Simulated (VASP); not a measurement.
Computed with PBE GGA with D4 dispersion, VASP's PBE PAW potentials (set 64) (plane waves; VASP).

The input files of a VASP run:

**KPOINTS**
```
Automatic mesh
0
G
9 9 9
```

### INCAR
```
# general
SYSTEM =YN
PREC   =Accurate
ENCUT  =520
LREAL  =F
LASPH  =T

# electronic loop
EDIFF  =1E-7
NELM   =100
ALGO   =Normal
LMAXMIX=4

# smearing
ISMEAR =0
SIGMA  =0.05

# functional
GGA    =PE
IVDW   =13

# ions
ISIF   =2

# output
LWAVE  =F
LCHARG =F
```

POSCAR:
```
YN
1
    0.0000000000     2.4577894695     2.4577894695
    2.4577894695     0.0000000000     2.4577894695
    2.4577894695     2.4577894695     0.0000000000
Y N
1 1
Direct
  0.0000000000   0.0000000000   0.0000000000
  0.5000000000   0.5000000000   0.5000000000
```

POTCAR, in this order: Y_sv N (PBE.64 set). Program: vasp_std.

Output of the run:

File OSZICAR:
```
       N       E                     dE             d eps       ncg     rms          rms(c)
DAV:   1     0.551423036125E+02    0.55142E+02   -0.88267E+03   848   0.133E+03
DAV:   2    -0.186998299778E+02   -0.73842E+02   -0.69460E+02  1096   0.251E+02
DAV:   3    -0.218417513201E+02   -0.31419E+01   -0.31220E+01  1092   0.472E+01
DAV:   4    -0.219312047323E+02   -0.89453E-01   -0.89412E-01  1072   0.738E+00
DAV:   5    -0.219331446908E+02   -0.19400E-02   -0.19399E-02  1048   0.909E-01    0.303E+01
DAV:   6    -0.184213615321E+02    0.35118E+01   -0.18247E+01   996   0.306E+01    0.316E+01
DAV:   7    -0.182503990752E+02    0.17096E+00   -0.13733E+00  1040   0.888E+00    0.236E+01
DAV:   8    -0.182402410190E+02    0.10158E-01   -0.29300E-01  1052   0.510E+00    0.860E+00
DAV:   9    -0.182272769402E+02    0.12964E-01   -0.50515E-02  1040   0.189E+00    0.705E-01
DAV:  10    -0.182274197311E+02   -0.14279E-03   -0.71842E-04  1040   0.274E-01    0.606E-01
DAV:  11    -0.182276294650E+02   -0.20973E-03   -0.85197E-04   976   0.321E-01    0.859E-02
DAV:  12    -0.182276219577E+02    0.75073E-05   -0.93743E-05  1008   0.876E-02    0.127E-01
DAV:  13    -0.182276210389E+02    0.91880E-06   -0.43949E-06  1076   0.206E-02    0.338E-02
DAV:  14    -0.182276206881E+02    0.35081E-06   -0.60562E-07  1084   0.741E-03    0.138E-02
DAV:  15    -0.182276203555E+02    0.33263E-06   -0.32025E-07   940   0.573E-03    0.734E-04
DAV:  16    -0.182276203231E+02    0.32326E-07   -0.56975E-09   444   0.806E-04
   1 F= -.18817879E+02 E0= -.18817879E+02  d E =-.176944E-06
```

**OUTCAR**
```
------------------------ aborting loop because EDIFF is reached ----------------------------------------
  Edisp (eV):   -0.59026
  FORCE on cell =-STRESS in cart. coord.  units (eV):
  Direction    XX          YY          ZZ          XY          YZ          ZX
  --------------------------------------------------------------------------------------
  Total      -0.85804    -0.85804    -0.85804     0.00000     0.00000     0.00000
  in kB     -46.29701   -46.29701   -46.29701     0.00000     0.00000     0.00000
  external pressure =      -46.30 kB  Pullay stress =        0.00 kB
  volume of cell :       29.69
      direct lattice vectors                 reciprocal lattice vectors
     0.000000000  2.457789470  2.457789470    -0.203434837  0.203434837  0.203434837
     2.457789470  0.000000000  2.457789470     0.203434837 -0.203434837  0.203434837
     2.457789470  2.457789470  0.000000000     0.203434837  0.203434837 -0.203434837
 POSITION                                       TOTAL-FORCE (eV/Angst)
 -----------------------------------------------------------------------------------
      0.00000      0.00000      0.00000         0.000000      0.000000      0.000000
      2.45779      2.45779      2.45779         0.000000      0.000000     -0.000000
 -----------------------------------------------------------------------------------
    total drift:                                0.000000      0.000000      0.000000
  FREE ENERGIE OF THE ION-ELECTRON SYSTEM (eV)
  ---------------------------------------------------
  free  energy   TOTEN  =       -18.8178786316 eV

  energy  without entropy=      -18.8178784546  energy(sigma->0) =      -18.81787854
```
(Selected blocks of OUTCAR.)

### OUTCAR
```
 val. band max:        4.0572143036   @ k =   0.0000   0.0000   0.0000

 cond. band min:       4.3314881507   @ k =   0.4444   0.4444   0.0000


 Fermi energy:         4.1913701633

 k-point     1 :       0.0000    0.0000    0.0000
  band No.  band energies     occupation
      1     -36.8467      2.00000
      2     -16.5029      2.00000
      3     -16.5029      2.00000
      4     -16.5029      2.00000
      5      -8.8149      2.00000
      6       4.0572      1.99985
      7       4.0572      1.99985
      8       4.0572      1.99985
      9       7.1713      0.00000
     10       7.1713      0.00000
     11       7.1713      0.00000
     12       8.0616      0.00000

 k-point     2 :       0.1111    0.0000    0.0000
  band No.  band energies     occupation
      1     -36.8339      2.00000
      2     -16.6439      2.00000
      3     -16.5124      2.00000
      4     -16.5124      2.00000
      5      -8.6115      2.00000
      6       3.3131      2.00000
      7       3.6578      2.00000
      8       3.6578      2.00000
      9       7.2574      0.00000
     10       7.4654      0.00000
     11       7.4654      0.00000
     12       8.7639      0.00000

 k-point     3 :       0.2222    0.0000    0.0000
  band No.  band energies     occupation
      1     -36.8012      2.00000
      2     -16.9768      2.00000
      3     -16.5363      2.00000
      4     -16.5363      2.00000
      5      -8.1098      2.00000
      6       1.9729      2.00000
      7       2.8989      2.00000
      8       2.8989      2.00000
      9       7.5461      0.00000
     10       8.2351      0.00000
     11       8.2351      0.00000
     12      10.1307      0.00000

 k-point     4 :       0.3333    0.0000    0.0000
  band No.  band energies     occupation
      1     -36.7638      2.00000
      2     -17.3221      2.00000
      3     -16.5632      2.00000
      4     -16.5632      2.00000
      5      -7.5457      2.00000
      6       0.7981      2.00000
...
```

The compound is YN in the rock salt structure. This cell is one point of a volume scan, at 1.03 of the reference volume.
